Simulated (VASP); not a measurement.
Output of a VASP run:

### OUTCAR
```
 ion  position               nearest neighbor table
   1  0.000  0.000  0.000-   2 2.95   3 2.95   3 2.95   2 2.95   3 2.95   2 2.95
   2  0.333  0.667  0.252-   1 2.95   1 2.95   1 2.95
   3  0.667  0.333  0.748-   1 2.95   1 2.95   1 2.95
  LATTYP: Found a hexagonal cell.
 ALAT       =     4.1787966186
 C/A-ratio  =     1.6023727659
 Subroutine PRICEL returns:
 Original cell was already a primitive cell.
 Subroutine GETGRP returns: Found 12 space group operations
The static configuration has the point symmetry D_3d.
The dynamic configuration has the point symmetry D_3d.
 Subroutine INISYM returns: Found 12 space group operations
 Subroutine IBZKPT returns following result:
 Found     28 irreducible k-points:

 Following reciprocal coordinates:
            Coordinates               Weight
  0.000000  0.000000  0.000000      1.000000
  0.142857  0.000000  0.000000      6.000000
  0.285714 -0.000000  0.000000      6.000000
  0.428571  0.000000  0.000000      6.000000
  0.142857  0.142857  0.000000      6.000000
  0.285714  0.142857  0.000000     12.000000
  0.428571  0.142857  0.000000      6.000000
  0.285714  0.285714  0.000000      6.000000
  0.000000  0.000000  0.250000      2.000000
  0.142857  0.000000  0.250000      6.000000
  0.000000  0.142857  0.250000      6.000000
  0.285714 -0.000000  0.250000      6.000000
 -0.000000  0.285714  0.250000      6.000000
  0.428571  0.000000  0.250000      6.000000
  0.000000  0.428571  0.250000      6.000000
  0.142857  0.142857  0.250000     12.000000
  0.285714  0.142857  0.250000     12.000000
 -0.142857  0.428571  0.250000     12.000000
  0.428571  0.142857  0.250000     12.000000
  0.285714  0.285714  0.250000     12.000000
  0.000000  0.000000  0.500000      1.000000
  0.142857  0.000000  0.500000      6.000000
  0.285714 -0.000000  0.500000      6.000000
  0.428571  0.000000  0.500000      6.000000
  0.142857  0.142857  0.500000      6.000000
  0.285714  0.142857  0.500000     12.000000
  0.428571  0.142857  0.500000      6.000000
  0.285714  0.285714  0.500000      6.000000
   k-points           NKPTS =     28   k-points in BZ     NKDIM =     28   number of bands    NBANDS=     17
   number of dos      NEDOS =    601   number of ions     NIONS =      3
   total plane-waves  NPLWV =  51200
   dimension x,y,z NGX =    32 NGY =   32 NGZ =   50
   dimension x,y,z NGXF=    64 NGYF=   64 NGZF=  100
   ions per type =               1   2
   PREC   = accura    normal or accurate (medium, high low for compatibility)
   ISTART =      0    job   : 0-new  1-cont  2-samecut
   ICHARG =      2    charge: 1-file 2-atom 10-const
   ISPIN  =      1    spin polarized calculation?
   LNONCOLLINEAR =      F non collinear calculations
   LSORBIT =      F    spin-orbit coupling
   INIWAV =      1    electr: 0-lowe 1-rand  2-diag
   ENCUT  =  520.0 eV  38.22 Ry    6.18 a.u.   7.77  7.77 12.45*2*pi/ulx,y,z
   NELM   =    100;   NELMIN=  2; NELMDL= -5     # of ELM steps
   EDIFF  = 0.1E-06   stopping-criterion for ELM
   LREAL  =      F    real-space projection
   NLSPLINE    = F    spline interpolate recip. space projectors
   LMAXMIX     =    4 max onsite mixed and CHGCAR
   VOSKOWN=      0    Vosko Wilk Nusair interpolation
   EDIFFG = 0.1E-05   stopping-criterion for IOM
   NSW    =      0    number of steps for IOM
   NBLOCK =      1;   KBLOCK =      1    inner block; outer block
   IBRION =     -1    ionic relax: 0-MD 1-quasi-New 2-CG
   NFREE  =      0    steps in history (QN), initial steepest desc. (CG)
   ISIF   =      2    stress and relaxation
   ISYM   =      2    0-nonsym 1-usesym 2-fastsym
   TEIN   =    0.0    initial temperature
   TEBEG  =    0.0;   TEEND  =   0.0 temperature during run
   SMASS  =  -3.00    Nose mass-parameter (am)
   PSTRESS=    0.0 pullay stress
   NELECT =      26.0000    total number of electrons
   EFERMI =   0.00;   METHOD = LEGACY
   ISMEAR =    -5;   SIGMA  =   0.20  broadening in eV -4-tet -1-fermi 0-gaus
...
```

### OSZICAR
```
       N       E                     dE             d eps       ncg     rms          rms(c)
DAV:   1     0.163409946206E+03    0.16341E+03   -0.11746E+04   960   0.132E+03
DAV:   2     0.187087366013E+01   -0.16154E+03   -0.15873E+03  1160   0.284E+02
DAV:   3    -0.734734217757E+01   -0.92182E+01   -0.91991E+01  1130   0.682E+01
DAV:   4    -0.748315532394E+01   -0.13581E+00   -0.13579E+00  1433   0.763E+00
DAV:   5    -0.748401792543E+01   -0.86260E-03   -0.86259E-03  1197   0.523E-01    0.767E+00
DAV:   6    -0.720611313615E+01    0.27790E+00   -0.63511E-01  1014   0.933E+00    0.608E+00
DAV:   7    -0.717850040293E+01    0.27613E-01   -0.22569E-01  1103   0.332E+00    0.187E+00
DAV:   8    -0.717538388892E+01    0.31165E-02   -0.36122E-02  1013   0.231E+00    0.439E-01
DAV:   9    -0.717513333658E+01    0.25055E-03   -0.26298E-03  1176   0.605E-01    0.142E-01
DAV:  10    -0.717511308878E+01    0.20248E-04   -0.22875E-04  1151   0.133E-01    0.364E-02
DAV:  11    -0.717511426848E+01   -0.11797E-05   -0.14019E-05  1124   0.339E-02    0.143E-02
DAV:  12    -0.717511437779E+01   -0.10931E-06   -0.11829E-06  1285   0.120E-02    0.720E-03
DAV:  13    -0.717511431610E+01    0.61693E-07   -0.39135E-07  1042   0.496E-03
   1 F= -.71751143E+01 E0= -.71751143E+01  d E =0.000000E+00
```

File OUTCAR:
```
------------------------ aborting loop because EDIFF is reached ----------------------------------------
  FORCE on cell =-STRESS in cart. coord.  units (eV):
  Direction    XX          YY          ZZ          XY          YZ          ZX
  --------------------------------------------------------------------------------------
  Total       -0.0563827     -0.0563827     -0.0278297      0.0000000     -0.0000000      0.0000000
  in kB       -0.8920901     -0.8920902     -0.4403234      0.0000000     -0.0000000      0.0000000
  external PRESSURE =      -0.7415013 kB  Pullay stress =       0.0000000 kB
  volume of cell :      101.26
      direct lattice vectors                 reciprocal lattice vectors
     2.089398190 -3.618944098  0.000000000     0.239303357 -0.138161847  0.000000000
     2.089398190  3.618944098  0.000000000     0.239303357  0.138161847  0.000000000
     0.000000000  0.000000000  6.695989896     0.000000000  0.000000000  0.149343117
  FREE ENERGIE OF THE ION-ELECTRON SYSTEM (eV)
  ---------------------------------------------------
  free  energy   TOTEN  =        -7.1751143161 eV

  energy  without entropy=       -7.1751143161  energy(sigma->0) =       -7.17511432

 total charge

# of ion       s       p       d       tot
------------------------------------------
    1        0.409   0.270   9.566  10.245
    2        1.521   2.765   0.017   4.303
    3        1.521   2.765   0.017   4.303
--------------------------------------------------
tot          3.450   5.801   9.601  18.851
```
(Selected blocks of OUTCAR.)

### POSCAR
```
CdI2
1
    2.0893981900    -3.6189440978     0.0000000000
    2.0893981900     3.6189440978    -0.0000000000
    0.0000000000    -0.0000000000     6.6959898957
Cd I
1 2
Direct
  0.0000000000   0.0000000000   0.0000000000
  0.3333330000   0.6666670000   0.2523038134
  0.6666670000   0.3333330000   0.7476961866
```

Task: Write an INCAR and KPOINTS that could have produced this output.

Result: This is not unique; one that fits is the input of the run itself, LDA (Ceperley-Alder, Perdew-Zunger), plane waves, VASP's LDA PAW potentials (set 64).

INCAR:
```
ALGO  =  Normal
EDIFF  =  1E-7
ENCUT  =  520
ISIF  =  2
ISMEAR  =  -5
LASPH  =  .True.
LCHARG  =  .True.
LEFG  =  .True.
LMAXMIX  =  4
LORBIT  =  11
LREAL  =  .False.
LWAVE  =  .False.
NEDOS  =  601
NELM  =  100
PREC  =  Accurate
SYSTEM  =  CdI2
```

**KPOINTS**
```
Automatic
0
Gamma
  7 7 4
```

POTCAR, in this order: Cd I (LDA.64 set). Program: vasp_std.

The compound is CdI2 in the 1T layered structure. It was relaxed first, which changed the volume by -5 %.
